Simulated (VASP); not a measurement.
OSZICAR of a VASP run on BN (space group F-43m):

**OSZICAR**
```
       N       E                     dE             d eps       ncg     rms          rms(c)
DAV:   1     0.888098815151E+01    0.88810E+01   -0.51546E+03   480   0.979E+02
DAV:   2    -0.189299538779E+02   -0.27811E+02   -0.27571E+02   680   0.171E+02
DAV:   3    -0.191209891586E+02   -0.19104E+00   -0.19104E+00   560   0.183E+01
DAV:   4    -0.191211308530E+02   -0.14169E-03   -0.14169E-03   584   0.424E-01
DAV:   5    -0.191211309443E+02   -0.91251E-07   -0.91251E-07   512   0.861E-03    0.618E+00
DAV:   6    -0.183586711915E+02    0.76246E+00   -0.32082E+00   600   0.126E+01    0.305E+00
DAV:   7    -0.182934663138E+02    0.65205E-01   -0.66921E-02   568   0.250E+00    0.178E+00
DAV:   8    -0.182746161421E+02    0.18850E-01   -0.36568E-02   520   0.157E+00    0.145E-01
DAV:   9    -0.182746177125E+02   -0.15703E-05   -0.46937E-04   464   0.220E-01    0.661E-02
DAV:  10    -0.182746387396E+02   -0.21027E-04   -0.75493E-05   656   0.885E-02    0.126E-02
DAV:  11    -0.182746405573E+02   -0.18177E-05   -0.46260E-06   544   0.183E-02    0.582E-03
DAV:  12    -0.182746405061E+02    0.51243E-07   -0.12111E-06   232   0.867E-03
   1 F= -.18274641E+02 E0= -.18274641E+02  d E =-.393727E-15
```

Task: Which electronic solver shows in the log?

Result: It is blocked Davidson (ALGO = Normal, or the opening steps of other solvers). The INCAR had ALGO = Normal.

Task: Can the final energy be trusted as converged?

Result: The calculation finished and met its thresholds. It stopped with EDIFF = 1E-6, NELM = 100 (PBEsol GGA, plane waves, VASP's PBE PAW potentials (set 64)).

The structure comes from a computed database's BN entry; how it stands against other phases isn't given here. The zinc-blende cell was run stretched well past its equilibrium volume (pressure about -25 GPa) and was not relaxed, so the energy isn't that of equilibrium BN. The run is one of a series of settings (ENCUT = 520 against the base run), some of them coarse on purpose.
